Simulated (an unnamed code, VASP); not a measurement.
# Hf2CF2: VASP beside the unnamed code, part 2 of 2

Aim: how closely do two programs agree when they are given the same cell, functional and k mesh? The cell is taken from a series of runs on this material, whose earlier steps may have relaxed, scaled, displaced or heated it; both programs get it as it stands.

VASP 6.6.1 and the unnamed code.

So far. Step 2 (VASP: single point, PBEsol, pair 1): The run ends at a pressure of 1.32 GPa, with forces up to 2.0 eV/Å.

## 6. The unnamed code: single point, PBEsol, pair 2

Level of this step: the unnamed code beside VASP: Kohn-Sham DFT, plane waves, PBEsol (unnamed code).

A single point takes one fixed geometry, so differences don't come from the geometry; what else differs is listed under the comparison. This pair takes another cell of the material, with 10 atoms against 5 for the pair before.

The cell is taken from a series of runs on this material, whose earlier steps may have relaxed, scaled, displaced or heated it; both programs get it as it stands.

input.yaml reads:

```yaml
crystal:
  lattice:
    - [3.2340904496, 0.0, 0.0]
    - [0.0, 5.601608975, 0.0]
    - [0.0, 0.0, 33.2]
  atoms:
    - { symbol: C, position: [0.5, 0.5, 0.3012048193] }
    - { symbol: C, position: [0.0, 0.0, 0.3012048193] }
    - { symbol: Hf, position: [1.0, 0.3382911061, 0.33736235] }
    - { symbol: Hf, position: [0.5, 0.8283755606, 0.3371721564] }
    - { symbol: Hf, position: [0.5, 0.1716244394, 0.2652374821] }
    - { symbol: Hf, position: [1.0, 0.6617088939, 0.2650472886] }
    - { symbol: F, position: [0.5, 0.1610730903, 0.3766239245] }
    - { symbol: F, position: [1.0, 0.672260243, 0.3781217836] }
    - { symbol: F, position: [1.0, 0.327739757, 0.224287855] }
    - { symbol: F, position: [0.5, 0.8389269097, 0.225785714] }
  periodic: [true, true, false]
kpoints:
  mp_grid: { grid: [12, 6, 1] }
hamiltonian:
  xc: pbesol
scf:
  occupations: { method: methfessel_paxton, width: 0.15 }
output:
  forces: true
  stress: true
  eigenvalues: true
```

Run with:

```sh
$ dft run input.yaml --threads 8 --pin off --max-ram 14336MiB --backend cpu --events-out ev --progress --plain --runs-dir out
```

Numbers of over 12 decimals in the logs are rounded to 6 here.

The log of the run:

```text
[...]
Crystal: 10 atoms, lattice volume = 601.455 Å³
Basis set: ecut = 420 eV, 11851 PW (Γ), exchange–correlation on 48×80×450 points (8 copies of the dense FFT grid, shifted against one another)
Bands: 84, of which v1, the nominal top of the filled ones, is band 70 counted from 1 (69 counted from 0)
Symmetry: 4 space group operations
[...]
k-points: 28 of 72
[...]
k-point 1: bands = [... 66 lower, -7.1748, -6.9042, -5.9384, -3.7061, -3.2123, -3.0030, -1.9460, -1.8922, ... 10 higher]
  k-point 2: bands = [... 66 lower, -7.2183, -6.9227, -5.5793, -4.3541, -2.8259, -2.7315, -1.8982, -1.7770, ... 10 higher]
  k-point 27: bands = [... 66 lower, -7.0510, -7.0104, -6.0885, -6.0265, -1.2608, -0.9930, -0.4312, -0.1844, ... 10 higher]
  ° read free of the cell's end (the report's vacuum.weakly_bound_levels)
[key lines of the parts left out:]
SCF converged after 8 iterations
Free energy (F): -66098.207314 eV
Fermi energy:    -3.665714 eV
P = ½ c Tr σ = 0.0122 N/m
```

Run time: 14 s. Hardware: 8 threads of Arm Neoverse V2, shared host; peak memory 2.8 GiB.

## 7. VASP: single point, PBEsol, pair 2

The same cell, functional, mesh and smearing now go to VASP, with its own data sets.

INCAR reads:

```
SYSTEM = Hf2CF2
PREC = Accurate
ENCUT = 520
EDIFF = 1E-06
NELM = 120
ISMEAR = 1
SIGMA = 0.15
LREAL = .FALSE.
ALGO = Normal
GGA = PS
NBANDS = 48
LASPH = .TRUE.
LORBIT = 11
LWAVE = .FALSE.
LCHARG = .FALSE.
ISIF = 2
LDIPOL = .TRUE.
IDIPOL = 3
DIPOL = 0.5 0.5 0.301
LVHAR = .TRUE.
GGA_COMPAT = .FALSE.
NELMDL = -8
KPAR = 2
```

POSCAR reads:

```
Hf2CF2
1.0
    3.2340904496      0.0000000000      0.0000000000
    0.0000000000      5.6016089750      0.0000000000
    0.0000000000      0.0000000000     33.2000000000
C Hf F
2 4 4
Direct
    0.5000000000      0.5000000000      0.3012048193
    0.0000000000      0.0000000000      0.3012048193
    0.0000000000      0.3382911061      0.3373623500
    0.5000000000      0.8283755606      0.3371721564
    0.5000000000      0.1716244394      0.2652374822
    0.0000000000      0.6617088939      0.2650472886
    0.5000000000      0.1610730903      0.3766239245
    0.0000000000      0.6722602430      0.3781217836
    0.0000000000      0.3277397570      0.2242878550
    0.5000000000      0.8389269097      0.2257857140
```

KPOINTS reads:

```
Automatic mesh
0
Gamma
12 6 1
0 0 0
```

Potentials, in the order of the species: C, Hf_pv and F (PBE family, release 64).

Run with:

```sh
$ mpirun -np 2 vasp_std
```

The log of the run:

```text
[banner, memory and clock lines left out]
running    2 mpi-ranks, on    1 nodes
[...]
[... a notice as in an earlier step ...]

 LDA part: xc-table for (Slater+PW92), standard interpolation
 POSCAR, INCAR and KPOINTS ok, starting setup
[...]
entering main loop
       N       E                     dE             d eps       ncg     rms          rms(c)
DAV:   1     0.620700261071E+03    0.62070E+03   -0.36956E+04  3368   0.125E+03
DAV:   2    -0.235553399746E+02   -0.64426E+03   -0.63238E+03  3656   0.314E+02
DAV:   3    -0.102503791581E+03   -0.78948E+02   -0.78236E+02  3136   0.106E+02
DAV:   4    -0.104997377791E+03   -0.24936E+01   -0.24814E+01  3416   0.204E+01
[...]
DAV:  26    -0.917178863925E+02   -0.43610E-05   -0.86032E-08  2208   0.148E-03    0.685E-04
DAV:  27    -0.917178899836E+02   -0.35911E-05   -0.11441E-07  2160   0.130E-03    0.379E-04
DAV:  28    -0.917178906427E+02   -0.65908E-06   -0.21138E-08  2016   0.653E-04
   1 F= -.91717891E+02 E0= -.91719273E+02  d E =0.414715E-02
```

Hardware: 2 MPI ranks of Intel Xeon Platinum 8488C (Sapphire Rapids), shared host.

From OUTCAR (step 7):

```text
  Total       -1.4779556     -0.9850132     -1.3779934      0.0000000      0.1106834      0.0000000
  in kB       -3.9370320     -2.6239141     -3.6707489      0.0000000      0.2948424      0.0000000
  external PRESSURE =      -3.4105650 kB  Pullay stress =       0.0000000 kB

 POSITION                                       TOTAL-FORCE (eV/Angst)
 -----------------------------------------------------------------------------------
      1.61705      2.80080     10.00000         0.000000     -0.000000     -0.000000
      0.00000      0.00000     10.00000         0.000000     -0.000000     -0.000000
      0.00000      1.89497     11.20043         0.000000     -0.202063      0.064035
      1.61705      4.64024     11.19412         0.000000      0.170385      0.051645
      1.61705      0.96137      8.80588         0.000000     -0.170385     -0.051645
      0.00000      3.70663      8.79957         0.000000      0.202063     -0.064035
      1.61705      0.90227     12.50391         0.000000      0.049406     -0.098838
      0.00000      3.76574     12.55364         0.000000     -0.011406     -0.186473
      0.00000      1.83587      7.44636         0.000000      0.011406      0.186473
      1.61705      4.69934      7.49609         0.000000     -0.049406      0.098838
 -----------------------------------------------------------------------------------
    total drift:                                0.000000     -0.000002      0.000196

  FREE ENERGIE OF THE ION-ELECTRON SYSTEM (eV)
  ---------------------------------------------------
  free  energy   TOTEN  =       -91.7178906427 eV

  energy  without entropy=      -91.7220377897  energy(sigma->0) =      -91.71927303

[... 3 further parts left out ...]
[key lines of the parts left out:]
E-fermi :  -1.6604
```

The run ends at a pressure of -0.34 GPa, with forces up to 0.21 eV/Å.

## 8. Comparison

What differs besides the data sets and the points named for the pairs above, as far as they apply: the data sets hold 140 valence electrons in the unnamed code (on its default PAW (the set named soft_2) files) and 76 in VASP. Total energies have different zeros and are not compared.

Forces (eV/Å; atoms numbered as in POSCAR):

```
atom        unnamed x, y, z           VASP x, y, z
  C1    0.000, 0.000, 0.000    0.000, 0.000, 0.000
  C2    0.000, 0.000, 0.000    0.000, 0.000, 0.000
 Hf3   0.000, -0.199, 0.045   0.000, -0.202, 0.064
 Hf4    0.000, 0.165, 0.014    0.000, 0.170, 0.052
 Hf5  0.000, -0.165, -0.014  0.000, -0.170, -0.052
 Hf6   0.000, 0.199, -0.045   0.000, 0.202, -0.064
  F7    0.000, 0.051, 0.032   0.000, 0.049, -0.099
  F8  0.000, -0.011, -0.049  0.000, -0.011, -0.186
  F9    0.000, 0.011, 0.049    0.000, 0.011, 0.186
 F10  0.000, -0.051, -0.032   0.000, -0.049, 0.099
```

The forces differ by 50 meV/Å r.m.s., which is 55.2 % of the r.m.s. force of 0.091 eV/Å (both taken over all components). Where the cell holds vacuum, a pressure given here is an average over it and none of the material.

## 9. VASP: single point, PBEsol, pair 3

A single point takes one fixed geometry, so differences don't come from the geometry; what else differs is listed under the comparison.

INCAR is that of step 7.

POSCAR reads:

```
Hf2CF2
1.0
    3.2340904496      0.0000000000      0.0000000000
    0.0000000000      5.6016089750      0.0000000000
    0.0000000000      0.0000000000     33.2000000000
C Hf F
2 4 4
Direct
    0.5000000000      0.5000000000      0.3012048193
    0.0000000000      0.0000000000      0.3012048193
    0.0000000000      0.3432488789      0.3374574468
    0.5000000000      0.8234177878      0.3370770597
    0.5000000000      0.1765822122      0.2653325789
    0.0000000000      0.6567511211      0.2649521918
    0.5000000000      0.1554795139      0.3758749950
    0.0000000000      0.6778538194      0.3788707131
    0.0000000000      0.3221461806      0.2235389255
    0.5000000000      0.8445204861      0.2265346436
```

KPOINTS is that of step 7.

Run with:

```sh
$ mpirun -np 2 vasp_std
```

The log of the run:

```text
[... set-up lines as in an earlier step ...]
 entering main loop
       N       E                     dE             d eps       ncg     rms          rms(c)
DAV:   1     0.615170965609E+03    0.61517E+03   -0.37024E+04  3392   0.125E+03
DAV:   2    -0.255982411464E+02   -0.64077E+03   -0.63007E+03  3712   0.314E+02
DAV:   3    -0.102539638851E+03   -0.76941E+02   -0.76251E+02  3136   0.105E+02
DAV:   4    -0.104910784460E+03   -0.23711E+01   -0.23605E+01  3440   0.200E+01
[...]
DAV:  26    -0.916538984765E+02   -0.28993E-05   -0.76896E-08  2080   0.110E-03    0.337E-04
DAV:  27    -0.916539024978E+02   -0.40213E-05   -0.12842E-07  2216   0.106E-03    0.370E-04
DAV:  28    -0.916539029277E+02   -0.42985E-06   -0.21816E-08  2016   0.528E-04
   1 F= -.91653903E+02 E0= -.91654752E+02  d E =0.254843E-02
```

OUTCAR, selected parts (step 9):

```text
  Total       -1.4985759     -0.5239652     -1.2948539      0.0000000      0.4133044      0.0000000
  in kB       -3.9919609     -1.3957575     -3.4492790      0.0000000      1.1009752      0.0000000
  external PRESSURE =      -2.9456658 kB  Pullay stress =       0.0000000 kB

 POSITION                                       TOTAL-FORCE (eV/Angst)
 -----------------------------------------------------------------------------------
      1.61705      2.80080     10.00000         0.000000      0.000000     -0.000000
      0.00000      0.00000     10.00000         0.000000      0.000000     -0.000000
      0.00000      1.92275     11.20359         0.000000     -0.661273      0.173210
      1.61705      4.61246     11.19096         0.000000      0.664178      0.171303
      1.61705      0.98914      8.80904         0.000000     -0.664178     -0.171303
      0.00000      3.67886      8.79641         0.000000      0.661273     -0.173210
      1.61705      0.87094     12.47905         0.000000      0.166052     -0.053570
      0.00000      3.79707     12.57851         0.000000     -0.077800     -0.319873
      0.00000      1.80454      7.42149         0.000000      0.077800      0.319873
      1.61705      4.73067      7.52095         0.000000     -0.166052      0.053570
 -----------------------------------------------------------------------------------
    total drift:                                0.000000      0.000002      0.000015

  FREE ENERGIE OF THE ION-ELECTRON SYSTEM (eV)
  ---------------------------------------------------
  free  energy   TOTEN  =       -91.6539029277 eV

  energy  without entropy=      -91.6564513528  energy(sigma->0) =      -91.65475240

[... 2 parts as in an earlier step ...]

[... 1 further part left out ...]
[key lines of the parts left out:]
E-fermi :  -1.6559
```

The run ends at a pressure of -0.29 GPa, with forces up to 0.69 eV/Å.

## 10. The unnamed code: single point, PBEsol, pair 3

The same cell, functional, mesh and smearing now go to the unnamed code, which takes its cutoff from its data sets.

The cell is taken from a series of runs on this material, whose earlier steps may have relaxed, scaled, displaced or heated it; both programs get it as it stands.

input.yaml reads:

```yaml
crystal:
  lattice:
    - [3.2340904496, 0.0, 0.0]
    - [0.0, 5.601608975, 0.0]
    - [0.0, 0.0, 33.2]
  atoms:
    - { symbol: C, position: [0.5, 0.5, 0.3012048193] }
    - { symbol: C, position: [0.0, 0.0, 0.3012048193] }
    - { symbol: Hf, position: [1.0, 0.3432488789, 0.3374574468] }
    - { symbol: Hf, position: [0.5, 0.8234177878, 0.3370770597] }
    - { symbol: Hf, position: [0.5, 0.1765822122, 0.2653325789] }
    - { symbol: Hf, position: [1.0, 0.6567511211, 0.2649521918] }
    - { symbol: F, position: [0.5, 0.1554795139, 0.375874995] }
    - { symbol: F, position: [1.0, 0.6778538194, 0.3788707131] }
    - { symbol: F, position: [1.0, 0.3221461806, 0.2235389255] }
    - { symbol: F, position: [0.5, 0.8445204861, 0.2265346436] }
  periodic: [true, true, false]
kpoints:
  mp_grid: { grid: [12, 6, 1] }
hamiltonian:
  xc: pbesol
scf:
  occupations: { method: methfessel_paxton, width: 0.15 }
output:
  forces: true
  stress: true
  eigenvalues: true
```

Run with:

```sh
$ dft run input.yaml --threads 8 --pin off --max-ram 14336MiB --backend cpu --events-out ev --progress --plain --runs-dir out
```

The log of the run:

```text
[...]
Crystal: 10 atoms, lattice volume = 601.455 Å³
Basis set: ecut = 420 eV, 11851 PW (Γ), exchange–correlation on 48×80×450 points (8 copies of the dense FFT grid, shifted against one another)
Bands: 84, of which v1, the nominal top of the filled ones, is band 70 counted from 1 (69 counted from 0)
Symmetry: 4 space group operations
[...]
k-points: 28 of 72
[...]
k-point 1: bands = [... 66 lower, -7.2657, -6.7918, -5.9679, -3.7092, -3.2421, -3.0410, -1.9787, -1.9473, ... 10 higher]
  k-point 2: bands = [... 66 lower, -7.3942, -6.7959, -5.6107, -4.3685, -2.8715, -2.7879, -1.9211, -1.8089, ... 10 higher]
  k-point 27: bands = [... 66 lower, -7.0965, -7.0130, -6.1306, -6.0111, -1.4494, -0.9195, -0.5915, -0.0884, ... 10 higher]
  ° read free of the cell's end (the report's vacuum.weakly_bound_levels)
[key lines of the parts left out:]
SCF converged after 8 iterations
Free energy (F): -66098.144428 eV
Fermi energy:    -3.662123 eV
P = ½ c Tr σ = 0.1980 N/m
```

It took 14 s on 8 threads of Arm Neoverse V2, shared host; peak memory 2.8 GiB.

## 11. Differences

What differs besides the data sets and the points named for the pairs above, as far as they apply: the data sets hold 140 valence electrons in the unnamed code (on its default PAW (the set named soft_2) files) and 76 in VASP. Total energies have different zeros and are not compared.

Forces (eV/Å; atoms numbered as in POSCAR):

```csv
atom,"unnamed code x, y, z","VASP x, y, z"
C1,"0.000, 0.000, 0.000","0.000, 0.000, 0.000"
C2,"0.000, 0.000, 0.000","0.000, 0.000, 0.000"
Hf3,"0.000, -0.658, 0.163","0.000, -0.661, 0.173"
Hf4,"0.000, 0.655, 0.124","0.000, 0.664, 0.171"
Hf5,"0.000, -0.655, -0.124","0.000, -0.664, -0.171"
Hf6,"0.000, 0.658, -0.163","0.000, 0.661, -0.173"
F7,"0.000, 0.170, 0.075","0.000, 0.166, -0.054"
F8,"0.000, -0.077, -0.183","0.000, -0.078, -0.320"
F9,"0.000, 0.077, 0.183","0.000, 0.078, 0.320"
F10,"0.000, -0.170, -0.075","0.000, -0.166, 0.054"
```

The forces differ by 50 meV/Å r.m.s., which is 18.7 % of the r.m.s. force of 0.268 eV/Å (both taken over all components). Where the cell holds vacuum, a pressure given here is an average over it and none of the material.

## 12. Results

- r.m.s. force difference (single point, PBEsol, pair 1): 6.3 % of the r.m.s. force
- r.m.s. force difference (single point, PBEsol, pair 2): 50 meV/Å
- r.m.s. force difference (single point, PBEsol, pair 3): 19 % of the r.m.s. force

What this shows: The r.m.s. force difference is 19 % of the r.m.s. force (single point, PBEsol, pair 3), beyond the 3 % picked in this series as the mark of a large difference. The data sets hold unlike numbers of valence electrons (70 in the unnamed code and 38 in VASP and 140 in the unnamed code and 76 in VASP), so part of the differences may come from the potentials. Single point, PBEsol, pair 1, VASP with the data sets C, Hf_sv and F: r.m.s. force difference goes from 61 to 41 meV/Å. What causes the difference of the single point, PBEsol, pair 2 pair stays open here. What causes the difference of the single point, PBEsol, pair 3 pair stays open here. 1 further pair of this series is not shown here. Such differences can come from data sets, numerical settings and the points named under the comparisons, not from the functional's error against experiment.

[Lines on the potential files, build, host, timing and source positions are cut from VASP's logs without a mark.]

[Logs are printed without paths, hosts, clocks, repeated set-up lines and the standing remarks that a program may print on its own settings, such as how far it seeks lower states.]

[Hosts, paths, dates, database ids (printed as entryN), source tags and the programs' standing remarks are cut or masked in the printed files.]

[VASP runs that did not converge can be left out without a line of their own.]
